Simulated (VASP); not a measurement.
Calculation: revPBE GGA, VASP's PBE PAW potentials (set 64) (plane waves; VASP).

VASP ran on this input.

**POSCAR**
```
NbC
1
    0.0000000000     2.2481895144     2.2481895144
    2.2481895144     0.0000000000     2.2481895144
    2.2481895144     2.2481895144     0.0000000000
Nb C
1 1
Direct
  0.0000000000   0.0000000000   0.0000000000
  0.5000000000   0.5000000000   0.5000000000
```

### KPOINTS
```
Automatic mesh
0
Gamma
14 14 14
0 0 0
```

### INCAR
```
ALGO  =  Normal
EDIFF  =  1E-7
ENCUT  =  520
GGA  =  RE
ISIF  =  2
ISMEAR  =  1
LASPH  =  .TRUE.
LCHARG  =  .FALSE.
LMAXMIX  =  4
LREAL  =  .FALSE.
LWAVE  =  .FALSE.
NELM  =  100
PREC  =  Accurate
SIGMA  =  0.1
SYSTEM  =  NbC
```

POTCAR, in this order: Nb_sv C (PBE.64 set). Program: vasp_std.

What VASP printed:

### OSZICAR
```
       N       E                     dE             d eps       ncg     rms          rms(c)
DAV:   1     0.147984241284E+03    0.14798E+03   -0.92162E+03  2504   0.142E+03
DAV:   2    -0.138744997443E+02   -0.16186E+03   -0.15404E+03  2888   0.494E+02
DAV:   3    -0.228133022967E+02   -0.89388E+01   -0.85193E+01  3628   0.944E+01
DAV:   4    -0.233858889369E+02   -0.57259E+00   -0.56881E+00  3708   0.239E+01
DAV:   5    -0.234148663848E+02   -0.28977E-01   -0.28919E-01  3800   0.427E+00    0.128E+01
DAV:   6    -0.198559292219E+02    0.35589E+01   -0.18968E+01  3840   0.381E+01    0.385E+00
DAV:   7    -0.197317152874E+02    0.12421E+00   -0.76837E-01  3536   0.928E+00    0.224E+00
DAV:   8    -0.197315266634E+02    0.18862E-03   -0.11523E-01  3536   0.381E+00    0.626E-01
DAV:   9    -0.197291312560E+02    0.23954E-02   -0.21115E-02  3400   0.115E+00    0.303E-01
DAV:  10    -0.197295211571E+02   -0.38990E-03   -0.15859E-03  3916   0.495E-01    0.109E-01
DAV:  11    -0.197294457377E+02    0.75419E-04   -0.51083E-04  3136   0.166E-01    0.244E-02
DAV:  12    -0.197294451286E+02    0.60912E-06   -0.35835E-05  3740   0.918E-02    0.936E-03
DAV:  13    -0.197294446900E+02    0.43857E-06   -0.17779E-06  4112   0.131E-02    0.566E-03
DAV:  14    -0.197294446692E+02    0.20806E-07   -0.42778E-07  3060   0.122E-02
   1 F= -.19729445E+02 E0= -.19729170E+02  d E =-.824541E-03
```

### OUTCAR
```
------------------------ aborting loop because EDIFF is reached ----------------------------------------
  FORCE on cell =-STRESS in cart. coord.  units (eV):
  Direction    XX          YY          ZZ          XY          YZ          ZX
  --------------------------------------------------------------------------------------
  Total       -0.0002950     -0.0002950     -0.0002950     -0.0000000      0.0000000      0.0000000
  in kB       -0.0207956     -0.0207956     -0.0207956     -0.0000000      0.0000000      0.0000000
  external PRESSURE =      -0.0207956 kB  Pullay stress =       0.0000000 kB
  volume of cell :       22.73
      direct lattice vectors                 reciprocal lattice vectors
     0.000000000  2.248189514  2.248189514    -0.222401180  0.222401180  0.222401180
     2.248189514  0.000000000  2.248189514     0.222401180 -0.222401180  0.222401180
     2.248189514  2.248189514  0.000000000     0.222401180  0.222401180 -0.222401180
  FREE ENERGIE OF THE ION-ELECTRON SYSTEM (eV)
  ---------------------------------------------------
  free  energy   TOTEN  =       -19.7294446692 eV

  energy  without entropy=      -19.7286201284  energy(sigma->0) =      -19.72916982
```
(Selected blocks of OUTCAR.)

The compound is NbC in the rock salt structure. It was relaxed first. The electron count is odd and the run is not spin-polarised, which forces a metal.
